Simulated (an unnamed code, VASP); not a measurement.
## One calculation of GdSe, two programs

```
CELL_PARAMETERS angstrom
0.00000 2.88550 2.88550
2.88550 0.00000 2.88550
5.77100 5.77100 0.00000
ATOMIC_POSITIONS crystal
Gd 0.50000 0.50000 0.25000
Gd 0.50000 0.50000 0.75000
Se 0.00000 0.00000 0.00000
Se 0.00000 0.00000 0.50000
```

The cell comes from a database or a generator and needn't be the stable form of this composition.

Alike in both runs: task single point; functional LDA; k mesh 6 × 6 × 6; occupations gaussian, width 0.05 eV; collinear spin, ferrimagnetic start; Hubbard terms Gd f U = 5 eV.

|  | VASP | unnamed code |
| --- | --- | --- |
| version | VASP 6.6.1 | unnamed code |
| potentials or method | VASP PAW PBE potentials, release 64 (Gd, Se) | unnamed-code PAW |
| plane-wave cutoff (eV) | 520 | 420 |
| valence electrons in the cell | 48 | 68 |

|  | VASP | unnamed code | unnamed code less VASP |
| --- | --- | --- | --- |
| gap on the k mesh at the Fermi level (eV) | none | none | - |
| pressure (GPa) | -2.8 | -3.3 | -0.54 |
| largest component of the traceless stress (GPa) | 0.08 | 0.09 | +0.008 |
| net moment per atom (μB) | 0.00 | 0.00 | 0.000 |
| size of the moment on the site where the two differ most (μB) | 6.94 | 7.08 | +0.137 |

Site moments also hang on the region over which each program counts them. The programs project onto different local orbitals, so the same U acts differently. A gap of «none» marks a metal or a gap that the smearing closes. The two sets of potentials don't hold the same shells in valence.

Caveats: spin-orbit coupling is left out, which moves the levels of the heavy elements; the PAW data sets were made with another functional, which shifts forces and pressure a little (VASP); the magnetic or orbital state may not be the lowest (unnamed code); the PAW data sets come from PBE, with cores solved anew for the run's functional, which leaves a small shift of forces and pressure (unnamed code). The state reached can hang on the start; a lower one may exist.

Cost of the runs:

- unnamed code: 30 s of wall time on 1 thread of an Intel Xeon at 2.3 GHz, started by `dft run input.yaml --threads 1 --pin off --max-ram 3584MiB --backend cpu --events-out ev --progress --plain --runs-dir out`.

Each run was timed once on a host shared with other jobs, which can slow it. A run may also have computed things that aren't shown. The unnamed code was a development build.
